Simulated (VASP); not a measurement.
A convergence study with VASP on Sn (diamond): one setting is varied, all else stays as given below, so the limit is that of these other settings. Each run relaxes cell and ions from the cell shown. The basis is that of the starting cell, so low cut-offs carry a Pulay error.

```xyz
2
Lattice="0.0000 3.2445 3.2445 3.2445 0.0000 3.2445 3.2445 3.2445 0.0000" Properties=species:S:1:pos:R:3 pbc="T T T"
Sn     0.0000     0.0000     0.0000
Sn     1.6222     1.6222     1.6222
```

Computed with PBEsol GGA, VASP's PBE PAW potentials (set 64) (plane waves; VASP). The tightest run used: 700 eV cut-off, 6×6×6 Γ-centred mesh, Gaussian smearing of 0.050 eV, potentials Sn_d.

```json
[
 {"setting": "ENCUT = 200", "relaxed volume (Å³/atom)": "30.852", "E (eV/atom)": "-4.2417", "plane waves": "447"},
 {"setting": "ENCUT = 250", "relaxed volume (Å³/atom)": "34.767", "E (eV/atom)": "-4.2145", "plane waves": "624"},
 {"setting": "ENCUT = 300", "relaxed volume (Å³/atom)": "34.719", "E (eV/atom)": "-4.2136", "plane waves": "821"},
 {"setting": "ENCUT = 350", "relaxed volume (Å³/atom)": "34.700", "E (eV/atom)": "-4.2123", "plane waves": "1032"}
]
```

Task: These are the cheaper rows. Estimate the results at ENCUT = 700, and how far the last row shown lies from them.

Result: 
```json
[
 {"quantity": "relaxed volume (Å³/atom)", "tightest run": "34.996", "last row shown is off by": "-0.296"},
 {"quantity": "E (eV/atom)", "tightest run": "-4.2155", "last row shown is off by": "0.0031"}
]
```

Left out are rungs that failed or repeat a setting and relaxations that didn't move; long series are thinned to 24 rows.

The compound is Sn in the diamond structure, grey tin, stable below 13 °C.
